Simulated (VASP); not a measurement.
# Zr2CF2: single point with PBE+D3(BJ)

Zr2CF2, a slab with vacuum:

```
CELL_PARAMETERS angstrom
3.34726 0.00000 0.00000
-1.67363 2.84197 0.00000
0.00000 0.00000 34.00000
ATOMIC_POSITIONS crystal
Zr 0.33445 0.66889 0.53598
Zr 0.66555 0.33111 0.46402
C 0.00000 0.00000 0.50000
F 0.66875 0.33750 0.57494
F 0.33125 0.66250 0.42506
```

The cell was built by a generator and needn't be a form met in nature.

The cell isn't the ideal one: strain along x +0.020, atoms relaxed.

| Item | Value |
| --- | --- |
| Program | VASP 6.6.1 |
| Task | single point |
| Functional | PBE |
| Dispersion | D3(BJ) |
| Potentials or basis | VASP PAW PBE potentials, release 64 (Zr_sv, C, F) |
| Cutoff | 520 eV |
| k mesh | 12 × 12 × 1 |
| Occupations | gaussian, width 0.1 eV |
| Spin | no spin polarisation |

| Property | Result |
| --- | --- |
| Largest force | 0.023 eV/Å |
| Band gap on the k mesh | none (metal or under the smearing width) |
| Dispersion energy per atom | -0.197 eV |

Forces in eV/Å, atoms in the order of the input:
```
Zr   0.000 -0.001  0.003
Zr   0.000  0.001 -0.003
C    0.000  0.000  0.000
F    0.000  0.008  0.021
F    0.000 -0.008 -0.021
```

Levels at points of the mesh, in eV from the Fermi level:
```tsv
k point	band 18	band 19	band 20	band 21	band 22	band 23	band 24	band 25
(0.00, 0.00, 0.00)	-4.22	-3.15	-2.99	0.04	0.25	0.53	1.86	2.24
(0.50, 0.00, 0.00)	-4.29	-3.30	-2.98	-2.08	2.29	2.95	3.04	3.32
(0.00, 0.50, 0.00)	-4.28	-3.29	-3.13	-2.06	2.33	3.08	3.16	3.26
```

Run time: 11 min on 1 thread of AMD EPYC 9R45 96-Core Processor (Zen 5), on a shared host, peak memory 0.67 GiB.
